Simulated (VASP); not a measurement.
All values below come from PBE GGA, VASP's PBE PAW potentials (set 64) (plane waves; VASP 6.6.1).

VASP ran on this input.

### INCAR
```
SYSTEM = BP(110) slab
PREC = Normal
ENCUT = 450
EDIFF = 1E-6
NELM = 100
ALGO = Normal
LREAL = Auto
LASPH = .TRUE.
ISMEAR = 0
SIGMA = 0.05
GGA = PE
LWAVE = .FALSE.
LCHARG = .FALSE.
NELMIN = 4
LDIPOL = .TRUE.
IDIPOL = 3
DIPOL = 0.5 0.5 0.5
LVHAR = .TRUE.
LORBIT = 11
```

**KPOINTS**
```
Automatic mesh
0
Gamma
5 6 1
0 0 0
```

### POSCAR
```
BP(110) slab
1.0
  4.5462595402   0.0000000000   0.0000000000
  0.0000000000   3.2146911636   0.0000000000
  0.0000000000   0.0000000000  31.0941361171
P B
10 10
Cartesian
  1.0998862282   0.0000000000  22.9252625504
  1.1637609465   0.0000000000  19.5818153443
  3.4630107516   1.6073455818  21.1874029745
  1.1709183166   0.0000000000  16.3528817875
  3.4454742378   1.6073455818  17.9643708235
  1.1723444677   0.0000000000  13.1297652936
  3.4440480867   1.6073455818  14.7412543296
  1.1898809815   0.0000000000   9.9067331426
  3.4368907166   1.6073455818  11.5123207728
  3.3730159983   1.6073455818   8.1688735667
  2.0405365950   1.6073455818  22.4421128617
  0.0242009443   0.0000000000  21.1925601266
  2.2972985410   1.6073455818  19.5659192041
  0.0348473717   0.0000000000  17.9640360827
  2.3085393432   1.6073455818  16.3536694144
  0.0354095731   0.0000000000  14.7404667027
  2.3079771418   1.6073455818  13.1301000344
  0.0241687709   0.0000000000  11.5282169130
  2.2973307144   1.6073455818   9.9015759905
  4.3136663651   0.0000000000   8.6520232554
```

POTCAR, in this order: P B (PBE.64 set). Program: vasp_std. Read from the step before: WAVECAR.

### Question
What does the run give for the energy per atom (σ→0)?

### Answer

- energy per atom (σ→0) = -6.287 eV/atom

### OSZICAR
```
       N       E                     dE             d eps       ncg     rms          rms(c)
DAV:   1    -0.125739098105E+03   -0.12574E+03   -0.10155E-05  1512   0.196E-02    0.462E-03
DAV:   2    -0.125739097553E+03    0.55231E-06   -0.37252E-06  1317   0.117E-02    0.279E-03
DAV:   3    -0.125739097508E+03    0.45179E-07   -0.78574E-07   895   0.398E-03    0.265E-03
DAV:   4    -0.125739097498E+03    0.10039E-07   -0.27929E-07   733   0.218E-03
   1 F= -.12573910E+03 E0= -.12573910E+03  d E =-.818587E-09
```

The cell is a thin slab with vacuum, built from BP (zinc blende): (110) face.
